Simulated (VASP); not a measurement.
# B10P11 in VASP: a series of runs, part 2 of 3

VASP 6.6.1. Earlier steps stand in the parts before.

## (4) Single point, PBE

INCAR reads:

```
SYSTEM = B10P11
ALGO = Normal ; EDIFF = 1E-6
ENCUT = 520 ; GGA = PE
ISIF = 2 ; ISMEAR = -1
ISYM = 0 ; LASPH = .TRUE.
LCHARG = .TRUE. ; LELF = .TRUE.
LREAL = Auto ; LVHAR = .TRUE.
LWAVE = .FALSE. ; NBANDS = 58
NELM = 60 ; PREC = Accurate
SIGMA = 0.2482
```

KPOINTS reads:

```
Automatic mesh
0
Gamma
  1 1 1
  0.25 0.25 0.25
```

POSCAR reads:

```
B10P11
1.0
    6.7375240000     -0.0512470000     -0.0676870000
   -0.0512470000      6.6043020000     -0.1135400000
   -0.0676870000     -0.1135400000      6.5427870000
B P
10 11
Direct
    0.3972794761      0.1182905393      0.3466096885
    0.4902040828      0.0471567740      0.6245383846
    0.6051327101      0.6450725501      1.1320212862
    0.5533450242      0.9405702696      0.8300408699
    0.3487607533      0.3936182800      0.2957464439
    0.3595039134      0.6356969605      0.2527321727
    0.5045950648      0.8527795693      0.2881788936
    0.9894449847      0.8575020372      0.5155040725
    0.3988079960      0.0871016039      0.8851293238
    0.2881845025      0.8249047335      0.4643596113
    0.7966753779      1.0195030097      0.6496965189
    0.1128097123      0.4792122981      0.1546818680
    0.7244859465      0.7809126232      0.9313904150
    0.6009681563      0.3357014685      0.0291885211
    0.9098912833      1.0805016940      1.0066170538
    0.3931405017      0.3700484978      0.7971795211
    0.6593265262      0.4154485830      0.5506640926
    0.1596379539     -0.0671929301      0.8443863951
    0.7581814635      0.6884777266      0.3835062627
    1.0601654682      0.3770054369      0.5061516778
    0.0772953721      0.0635671171      0.3202948992
```

Potentials or basis: VASP PAW PBE potentials, release 64 (B, P).

Command:

```bash
cat potpaw_PBE.64/B/POTCAR potpaw_PBE.64/P/POTCAR > POTCAR
mpirun -np 1 vasp_std > vasp.out
```

OUTCAR:

```text
SYSTEM = B10P11
   EDIFF = 1E-6
   ENCUT = 520
   GGA = PE
   ISIF = 2
   ISMEAR = -1
   ISYM = 0
   LASPH = .TRUE.
   LREAL = Auto
   NELM = 60
   PREC = Accurate

 ion  position               nearest neighbor table
   1  0.397  0.118  0.347-   5 1.89   7 1.94   2 1.99  21 2.18
   2  0.490  0.047  0.625-   4 1.59   9 1.84   1 1.99  11 2.08  16 2.48
   3  0.605  0.645  0.132-  13 1.81   7 1.83   6 1.85  19 1.93  14 2.13
   4  0.553  0.941  0.830-   9 1.47   2 1.59  13 1.71  11 2.11
   5  0.349  0.394  0.296-   6 1.63   1 1.89  12 1.92  20 2.41  14 2.48
   6  0.360  0.636  0.253-   5 1.63   7 1.73   3 1.85  10 1.91  12 2.03
   7  0.505  0.853  0.288-   6 1.73   3 1.83  10 1.89   1 1.94  19 2.13
   8  0.989  0.858  0.516-  11 1.90  21 1.99  10 2.06  19 2.06  18 2.45
   9  0.399  0.087  0.885-   4 1.47   2 1.84  18 1.90  16 1.98  14 2.28
  10  0.288  0.825  0.464-   7 1.89   6 1.91   8 2.06  21 2.35
  11  0.797  0.020  0.650-   8 1.90   2 2.08   4 2.11  15 2.46  13 2.52  19 2.75  18 2.81  17 2.88
                            21 2.92
  12  0.113  0.479  0.155-   5 1.92   6 2.03  20 2.45
  13  0.724  0.781  0.931-   4 1.71   3 1.81  15 2.36  11 2.52
  14  0.601  0.336  0.029-  16 2.07   3 2.13   9 2.28   5 2.48  15 2.70
  15  0.910  0.081  0.007-  18 2.23  21 2.33  13 2.36  11 2.46  14 2.70
  16  0.393  0.370  0.797-   9 1.98  14 2.07  17 2.46   2 2.48  20 2.92
  17  0.659  0.415  0.551-  19 2.24  16 2.46  20 2.74  11 2.88
  18  0.160  0.933  0.844-   9 1.90  15 2.23   8 2.45  11 2.81
  19  0.758  0.688  0.384-   3 1.93   8 2.06   7 2.13  17 2.24  11 2.75
  20  0.060  0.377  0.506-  21 2.37   5 2.41  12 2.45  17 2.74  16 2.92
  21  0.077  0.064  0.320-   8 1.99   1 2.18  15 2.33  10 2.35  20 2.37  11 2.92

IMPORTANT INFORMATION: All symmetrisations will be switched off!
NOSYMM: (Re-)initialisation of all symmetry stuff for point group C_1.

----------------------------------------------------------------------------------------

                                     Primitive cell

  volume of cell :     290.9970

  direct lattice vectors                    reciprocal lattice vectors
[... 128 lines left out ...]
   AEXX    =    0.0000 exact exchange contribution
   IVDW    =     0    specifies the selected vdW correction
   LEPSILON=     F    determine dielectric tensor
   LRPA    =     F    only Hartree local field effects (RPA)
 non-spin polarized calculation
  energy-cutoff  :      520.00
  volume of cell :      291.00
 maximum number of plane-waves:      7856
 NGX is ok and might be reduce to    50
   NGX = 25   NGY = 25   NGZ = 25

 number of electron      84.9999998 magnetization

 Free energy of the ion-electron system (eV)
  ---------------------------------------------------
  ext. energy  EPLUGINS =         0.00000000
  ---------------------------------------------------
  free energy    TOTEN  =      -111.00030030 eV

  energy without entropy =     -109.60119706  energy(sigma->0) =     -110.30074868

 E-fermi :   5.8219     XC(G=0): -10.2243

 val. band max:        5.6559665548   @ k =   0.2500   0.2500   0.2500
 cond. band min:       6.1263183282   @ k =   0.2500   0.2500   0.2500
 fundamental gap:      0.4703517735
 Fermi energy:         5.8218742227

 k-point     1 :       0.2500    0.2500    0.2500
  band No.  band energies     occupation
      1      -9.3444      2.00000
      2      -8.3944      2.00000
      3      -8.0829      2.00000
      4      -7.3541      2.00000
      5      -6.6535      2.00000
      6      -6.2154      2.00000
[... 46 lines left out ...]
     53       8.7042      0.00002
     54       9.0244      0.00000
 [bands above 54 left out]

------------------------ aborting loop because EDIFF is reached ----------------------------------------

  FORCE on cell =-STRESS in cart. coord.  units (eV):
  Direction    XX          YY          ZZ          XY          YZ          ZX
  --------------------------------------------------------------------------------------
  -------------------------------------------------------------------------------------
  Total       -4.5997150     -0.5166816     10.8203791     -1.9907451     -7.0867628      3.8975368
  in kB      -25.3252086     -2.8447564     59.5750732    -10.9606865    -39.0184490     21.4591410
  external PRESSURE =      10.4683694 kB  Pullay stress =       0.0000000 kB

 VOLUME and BASIS-vectors are now :
 -----------------------------------------------------------------------------
  energy-cutoff  :      520.00
  volume of cell :      291.00
      direct lattice vectors                 reciprocal lattice vectors
     6.737524000 -0.051247000 -0.067687000     0.148447076  0.001178649  0.001556181
    -0.051247000  6.604302000 -0.113540000     0.001178649  0.151471001  0.002640740
    -0.067687000 -0.113540000  6.542787000     0.001556181  0.002640740  0.152901992

 POSITION                                       TOTAL-FORCE (eV/Angst)
 -----------------------------------------------------------------------------------
      2.64716      0.72151      2.22747         0.035481     -1.078275      0.965778
      3.25807      0.21541      4.04769        -0.859316      0.588908     -3.025493
      4.03510      4.21425      0.74959        -1.196274     -0.779956      2.113804
      3.62379      6.08921      5.28653         1.285387     -1.983370     -1.513688
      2.30959      2.54812      1.86671         1.266652     -2.876601      0.973312
      2.37248      4.15122      1.55706        -0.016863      1.300542      0.735255
[... 13 lines left out ...]
      0.35179      2.42931      3.26477         0.341895     -0.384362     -1.013172
      0.49584      0.37949      2.08317         1.107366      0.337147      1.066318
 -----------------------------------------------------------------------------------
    total drift:                                0.004163     -0.001969      0.002352

  FREE ENERGIE OF THE ION-ELECTRON SYSTEM (eV)
  ---------------------------------------------------
  free  energy   TOTEN  =      -111.0003002951 eV

  energy  without entropy=     -109.6011970567  energy(sigma->0) =     -110.30074868
```

OSZICAR:

```text
N       E                     dE             d eps       ncg     rms          rms(c)
DAV:   1     0.294002071923E+03    0.29400E+03   -0.36668E+04   116   0.128E+03
DAV:   2    -0.931936256908E+02   -0.38720E+03   -0.37003E+03   150   0.217E+02
DAV:   3    -0.119649594892E+03   -0.26456E+02   -0.25668E+02   144   0.534E+01
DAV:   4    -0.120455682224E+03   -0.80609E+00   -0.80076E+00   152   0.977E+00
DAV:   5    -0.120472069230E+03   -0.16387E-01   -0.16348E-01   152   0.146E+00    0.223E+01
DAV:   6    -0.110786546696E+03    0.96855E+01   -0.31012E+01   160   0.239E+01    0.132E+01
DAV:   7    -0.111102610090E+03   -0.31606E+00   -0.11417E+01   144   0.106E+01    0.702E+00
DAV:   8    -0.111006718061E+03    0.95892E-01   -0.74948E-01   144   0.329E+00    0.275E+00
DAV:   9    -0.110998119234E+03    0.85988E-02   -0.14222E-01   144   0.141E+00    0.796E-01
DAV:  10    -0.110999714833E+03   -0.15956E-02   -0.13518E-02   144   0.413E-01    0.385E-01
DAV:  11    -0.111000104674E+03   -0.38984E-03   -0.20710E-03   152   0.161E-01    0.148E-01
DAV:  12    -0.111000261519E+03   -0.15685E-03   -0.43971E-04   136   0.760E-02    0.591E-02
DAV:  13    -0.111000284523E+03   -0.23005E-04   -0.60807E-05   136   0.292E-02    0.332E-02
DAV:  14    -0.111000295761E+03   -0.11238E-04   -0.22762E-05   144   0.162E-02    0.112E-02
DAV:  15    -0.111000299704E+03   -0.39429E-05   -0.57751E-06   136   0.874E-03    0.372E-03
DAV:  16    -0.111000300295E+03   -0.59109E-06   -0.62905E-07    88   0.306E-03
   1 F= -.11100030E+03 E0= -.11030075E+03  d E =-.139910E+01
```

Run time: 23 s. Hardware: 1 thread of Intel Xeon 6975P-C (Granite Rapids), shared host; peak memory 0.32 GiB.

What came out:

| Item | Value |
| --- | --- |
| Free energy | -111.0003 eV |
| Pressure | 1.0 GPa |
| Largest force | 4.710 eV/Å |
| Band gap on the k mesh | zero (an odd number of electrons rules out a gap without spin polarisation) |

Forces in eV/Å, atoms in the order of the input:
```
B    0.035 -1.078  0.966
B   -0.859  0.589 -3.025
B   -1.196 -0.780  2.114
B    1.285 -1.983 -1.514
B    1.267 -2.877  0.973
B   -0.017  1.301  0.735
B   -0.766  0.377  0.489
B    0.811 -0.457 -1.432
B   -3.042  3.596 -0.072
B   -0.430  0.950 -1.144
P   -1.435  1.643  0.205
P    0.052  0.450  0.231
P    3.263 -1.589 -0.198
P   -0.029  0.357  1.618
P    0.351 -0.794 -0.015
P   -0.542  0.157 -1.229
P   -0.202 -0.090 -0.832
P   -0.042  0.095  1.273
P    0.045  0.182  0.803
P    0.342 -0.384 -1.013
P    1.107  0.337  1.066
```

Stress tensor (GPa, compression positive):
```
-2.53 -1.10  2.15
-1.10 -0.28 -3.90
 2.15 -3.90  5.96
```

Caveat: the k points lie up to 0.96 Å⁻¹ apart, too coarse for converged energies and pressures of a metal; the atoms stand as in a frame of molecular dynamics.

(Part 2 of 3 ends here.)

The gap in the log of VASP goes by the Fermi energy; the results here count the filled bands.